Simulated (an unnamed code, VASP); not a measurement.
Sc3TlHg in VASP and in the unnamed code

```
Sc Tl Hg
1.0
     5.36832    0.00000    0.00000
     0.00000    5.36832    0.00000
     0.00000    0.00000    5.36832
Sc Tl Hg
3 1 1
Direct
  0.00000 0.50000 0.00000
  0.00000 0.00000 0.50000
  0.50000 0.00000 0.00000
  0.00000 0.00000 0.00000
  0.50000 0.50000 0.50000
```

Change from the starting cell: species swapped into the RbAgF3 type (Pm-3m, No. 221).

Alike in both runs: functional PBE; k mesh 4 × 4 × 4; occupations gaussian, width 0.1 eV; no spin polarisation.

The unnamed code relaxed the structure, and its values are those at the end. VASP's run is a single point on that final structure, the one shown.

|  | VASP | unnamed code |
| --- | --- | --- |
| version | VASP 6.6.1 | unnamed code |
| potentials or method | VASP PAW PBE potentials, release 64 (Sc_sv, Tl_d, Hg) | scalar-relativistic, plane waves, PAW |
| plane-wave cutoff (eV) | 520 | 420 |
| valence electrons in the cell | 58 | 66 |

```tsv
	VASP	unnamed code	unnamed code less VASP
gap on the k mesh at the Fermi level (eV)	none	none	-
pressure (GPa)	0.1	0.0	-0.06
```

A gap of «none» marks a metal or a gap that the smearing closes. The functional is the same, so the differences come from potentials, cutoffs and numerics. The two sets of potentials don't hold the same shells in valence.

The runs have no spin-orbit coupling, so splittings on Hg, Tl are missing.

Time and hardware:

- unnamed code: 32 s of wall time on 1 thread of an Arm Neoverse V1, started by `dft run input.yaml --threads 1 --pin off --max-ram 2048MiB --backend cpu --events-out ev --progress --plain --runs-dir out`.

Each time is that of a single run on a shared host, so it is rough. The unnamed code's time covers its whole relaxation, of 10 steps. The unnamed code was a development build. These times show the scale of the cost.
